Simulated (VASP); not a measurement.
Calculation: LDA (Ceperley-Alder, Perdew-Zunger), VASP's LDA PAW potentials (set 64) (plane waves; VASP).

VASP ran on this input.

KPOINTS:
```
Regular mesh
0
Gamma
6 6 4
0 0 0
```

POSCAR:
```
PbI2
1
    2.1864851035    -3.7871034350     0.0000000000
    2.1864851035     3.7871034350     0.0000000000
    0.0000000000     0.0000000000     6.6666271608
Pb I
1 2
Direct
  0.0000000000   0.0000000000   0.0000000000
  0.3333330000   0.6666670000   0.2747007467
  0.6666670000   0.3333330000   0.7252992533
```

### INCAR
```
SYSTEM = PbI2
IBRION = 2
NSW = 30   # most ionic steps
ALGO = Normal   # blocked Davidson
ENCUT = 520
ISIF = 4   # ions and shape, fixed volume
ISMEAR = 0
LREAL = .False.   # projection in real space or not
LMAXMIX = 4
NELM = 100   # most electronic steps
SIGMA = 0.05   # width (eV)
EDIFFG = -0.01
LCHARG = .False.
EDIFF = 1E-7   # SCF stop (eV)
LASPH = .True.
PREC = Accurate
LWAVE = .False.
```

POTCAR, in this order: Pb_d I (LDA.64 set). Program: vasp_std.

The run wrote:

### OSZICAR
```
       N       E                     dE             d eps       ncg     rms          rms(c)
DAV:   1     0.233342347794E+03    0.23334E+03   -0.12212E+04   864   0.141E+03
DAV:   2     0.134317015182E+02   -0.21991E+03   -0.21452E+03   934   0.332E+02
DAV:   3    -0.925796241566E+01   -0.22690E+02   -0.22252E+02  1110   0.113E+02
DAV:   4    -0.100960006496E+02   -0.83804E+00   -0.83655E+00  1136   0.246E+01
DAV:   5    -0.101143865970E+02   -0.18386E-01   -0.18383E-01  1104   0.342E+00    0.473E+00
DAV:   6    -0.100088753452E+02    0.10551E+00   -0.24828E-01  1134   0.411E+00    0.310E+00
DAV:   7    -0.100011926408E+02    0.76827E-02   -0.12051E-01  1072   0.202E+00    0.758E-01
DAV:   8    -0.999904742771E+01    0.21452E-02   -0.19380E-02   960   0.131E+00    0.230E-01
DAV:   9    -0.999911859840E+01   -0.71171E-04   -0.15265E-03   914   0.289E-01    0.508E-02
DAV:  10    -0.999912671038E+01   -0.81120E-05   -0.10352E-04  1180   0.797E-02    0.228E-02
DAV:  11    -0.999912856706E+01   -0.18567E-05   -0.57669E-06   952   0.163E-02    0.600E-03
DAV:  12    -0.999912862329E+01   -0.56232E-07   -0.16297E-06   966   0.104E-02    0.230E-03
DAV:  13    -0.999912861464E+01    0.86502E-08   -0.15917E-07   492   0.392E-03
   1 F= -.99991286E+01 E0= -.99991286E+01  d E =-.999913E+01
       N       E                     dE             d eps       ncg     rms          rms(c)
DAV:   1    -0.100073562645E+02   -0.82276E-02   -0.42361E-01   868   0.291E+00    0.224E-01
DAV:   2    -0.100089992350E+02   -0.16430E-02   -0.18635E-02   948   0.787E-01    0.769E-02
DAV:   3    -0.100089805690E+02    0.18666E-04   -0.34756E-04  1012   0.149E-01    0.652E-02
DAV:   4    -0.100089615445E+02    0.19024E-04   -0.35836E-05  1006   0.484E-02    0.262E-02
DAV:   5    -0.100089575737E+02    0.39708E-05   -0.10983E-05  1126   0.298E-02    0.407E-03
DAV:   6    -0.100089575986E+02   -0.24892E-07   -0.11172E-06  1030   0.808E-03    0.685E-03
DAV:   7    -0.100089575894E+02    0.91304E-08   -0.31038E-08   462   0.142E-03
   2 F= -.10008958E+02 E0= -.10008958E+02  d E =-.982897E-02
       N       E                     dE             d eps       ncg     rms          rms(c)
DAV:   1    -0.100074939348E+02    0.14637E-02   -0.33744E+00   866   0.820E+00    0.639E-01
DAV:   2    -0.100211487320E+02   -0.13655E-01   -0.15466E-01   934   0.226E+00    0.241E-01
DAV:   3    -0.100209746932E+02    0.17404E-03   -0.29161E-03  1022   0.425E-01    0.209E-01
DAV:   4    -0.100208154527E+02    0.15924E-03   -0.29159E-04  1030   0.132E-01    0.893E-02
DAV:   5    -0.100207721175E+02    0.43335E-04   -0.10511E-04  1102   0.916E-02    0.995E-03
DAV:   6    -0.100207725661E+02   -0.44868E-06   -0.14206E-05   930   0.261E-02    0.213E-02
DAV:   7    -0.100207725845E+02   -0.18414E-07   -0.49820E-07   948   0.567E-03
   3 F= -.10020773E+02 E0= -.10020773E+02  d E =-.216440E-01
       N       E                     dE             d eps       ncg     rms          rms(c)
DAV:   1    -0.100212670851E+02   -0.49452E-03   -0.24874E-02   864   0.114E+00    0.103E-01
DAV:   2    -0.100210380698E+02    0.22902E-03   -0.10099E-03  1170   0.344E-01    0.621E-02
DAV:   3    -0.100209109934E+02    0.12708E-03   -0.16314E-04  1092   0.158E-01    0.254E-02
DAV:   4    -0.100208967096E+02    0.14284E-04   -0.40592E-05  1196   0.743E-02    0.612E-03
DAV:   5    -0.100208966569E+02    0.52673E-07   -0.30001E-06  1262   0.161E-02    0.312E-03
DAV:   6    -0.100208966372E+02    0.19731E-07   -0.13421E-07   488   0.367E-03
   4 F= -.10020897E+02 E0= -.10020897E+02  d E =-.124053E-03
       N       E                     dE             d eps       ncg     rms          rms(c)
DAV:   1    -0.100230919450E+02   -0.21953E-02   -0.13891E-01   864   0.269E+00    0.243E-01
DAV:   2    -0.100218210072E+02    0.12709E-02   -0.56162E-03  1152   0.747E-01    0.146E-01
DAV:   3    -0.100211064737E+02    0.71453E-03   -0.89845E-04  1052   0.343E-01    0.587E-02
DAV:   4    -0.100210292490E+02    0.77225E-04   -0.20919E-04  1182   0.171E-01    0.147E-02
DAV:   5    -0.100210291031E+02    0.14594E-06   -0.18054E-05  1226   0.386E-02    0.733E-03
DAV:   6    -0.100210289974E+02    0.10574E-06   -0.93787E-07   900   0.908E-03    0.276E-03
DAV:   7    -0.100210290182E+02   -0.20860E-07   -0.12774E-07   504   0.342E-03
   5 F= -.10021029E+02 E0= -.10021029E+02  d E =-.256434E-03
```

File OUTCAR:
```
------------------------ aborting loop because EDIFF is reached ----------------------------------------
  FORCE on cell =-STRESS in cart. coord.  units (eV):
  Direction    XX          YY          ZZ          XY          YZ          ZX
  --------------------------------------------------------------------------------------
  Total        0.9306246      0.9306247      0.9259877      0.0000000      0.0000000      0.0000000
  in kB       13.5050210     13.5050225     13.4377310      0.0000000      0.0000000      0.0000000
  external PRESSURE =      13.4825915 kB  Pullay stress =       0.0000000 kB
  volume of cell :      110.41
      direct lattice vectors                 reciprocal lattice vectors
     2.189775042 -3.792801833 -0.000000000     0.228333957 -0.131828664 -0.000000000
     2.189775042  3.792801833  0.000000000     0.228333957  0.131828664  0.000000000
     0.000000000 -0.000000000  6.646610101     0.000000000 -0.000000000  0.150452634
  FREE ENERGIE OF THE ION-ELECTRON SYSTEM (eV)
  ---------------------------------------------------
  free  energy   TOTEN  =       -10.0210290182 eV

  energy  without entropy=      -10.0210290182  energy(sigma->0) =      -10.02102902

 reached required accuracy - stopping structural energy minimisation
```
(Selected blocks of OUTCAR.)

CONTCAR:
```
PbI2
   1.00000000000000
     2.1897750422899342   -3.7928018334111342   -0.0000000000000000
     2.1897750422899342    3.7928018334111342    0.0000000000000000
     0.0000000000000000   -0.0000000000000000    6.6466101012197560
  Pb              I
     1     2
Direct
     0.0000000000000000    0.0000000000000000    0.0000000000000000
     0.3333330000000032    0.6666669999999968    0.2843352356592516
     0.6666669999999968    0.3333330000000032    0.7156647643407483
```

The compound is PbI2 in the 1T layered structure. This cell is one point of a volume scan, at 0.94 of the reference volume. Symmetry was kept, so distortions that lower it aren't found.
